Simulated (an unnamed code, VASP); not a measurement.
## CBr: VASP beside the unnamed code

```
C Br
1.0
     0.00000    2.92481    2.92481
     2.92481    0.00000    2.92481
     2.92481    2.92481    0.00000
C Br
1 1
Direct
  0.00000 0.00000 0.00000
  0.50000 0.50000 0.50000
```

The cell was built by a generator and needn't be a form met in nature.

Alike in both runs: task single point; functional PBE; k mesh 5 × 5 × 5; occupations gaussian, width 0.0124 eV; no spin polarisation.

|  | VASP | unnamed code |
| --- | --- | --- |
| version | VASP 6.6.1 | unnamed code |
| potentials or method | VASP PAW PBE potentials, release 64 (C, Br) | PAW plane waves |
| plane-wave cutoff (eV) | 520 | 499 |
| valence electrons in the cell | 11 | 11 |

```tsv
	VASP	unnamed code	unnamed code less VASP
gap on the k mesh at the Fermi level (eV)	none	none	-
pressure (GPa)	-10.6	-10.6	+0.01
```

A gap of «none» marks a metal or a gap that the smearing closes.

Caveats: the k mesh is coarse (spacing up to 0.37 Å⁻¹), so the values aren't converged; an odd number of electrons without spin polarisation forces a metal; a magnetic or distorted state may lie lower.

How long it took:

|  | VASP | unnamed code |
| --- | --- | --- |
| wall time | not given | 1.5 s |
| run on | 1 core | 1 thread |
| processor | Intel Xeon Platinum 8488C (Sapphire Rapids) | Arm Neoverse N1 |
| launch command | `mpirun -np 1 vasp_std > vasp.out` | `dft run input.yaml --threads 1 --pin off --max-ram 2560MiB --backend cpu --events-out ev --progress --plain --runs-dir out` |

Each run was timed once on a host shared with other jobs, which can slow it. A time includes anything else that the run computed. The unnamed code was a development build.
